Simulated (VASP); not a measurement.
Consider the following.

```
GaP
1.0
    3.88045     0.00000     0.00000
   -1.94023     3.36057     0.00000
    0.00000     0.00000     6.38427
Ga P
2 2
Direct
  0.33333   0.66667   0.00023
  0.66667   0.33333   0.50023
  0.33333   0.66667   0.37477
  0.66667   0.33333   0.87477
```

Method: PBE GGA, VASP's PBE PAW potentials (set 64) (plane waves; VASP). Numerical set-up: 400 eV cut-off, Gaussian smearing of 0.050 eV, potentials Ga_d P.

Q: Give the energies of bands 13 to 21 at the high-symmetry points, in eV from the valence-band maximum.

A: 
```tsv
band	Γ	M	K	A	L	H
13	-6.57	-6.68	-6.03	-3.93	-6.57	-6.56
14	-1.20	-5.57	-6.03	-3.93	-6.57	-6.56
15	-1.20	-4.04	-4.51	-0.68	-2.09	-3.81
16	-0.15	-2.65	-3.00	-0.68	-2.09	-3.81
17	0.00	-2.35	-3.00	-0.68	-2.03	-1.66
18	0.00	-1.16	-2.76	-0.68	-2.03	-1.66
19	1.27	1.55	2.33	2.04	1.69	2.46
20	1.62	2.80	4.85	2.04	1.69	2.46
21	3.67	3.83	4.85	4.42	3.08	4.86
```

The gap is direct, 1.27 eV, from the valence maximum at Γ to the conduction minimum at Γ.

The structure was generated: GaP was put into the wurtzite type (P6_3mc), which need not be its known phase. It was relaxed first, which changed the volume by +13 %.
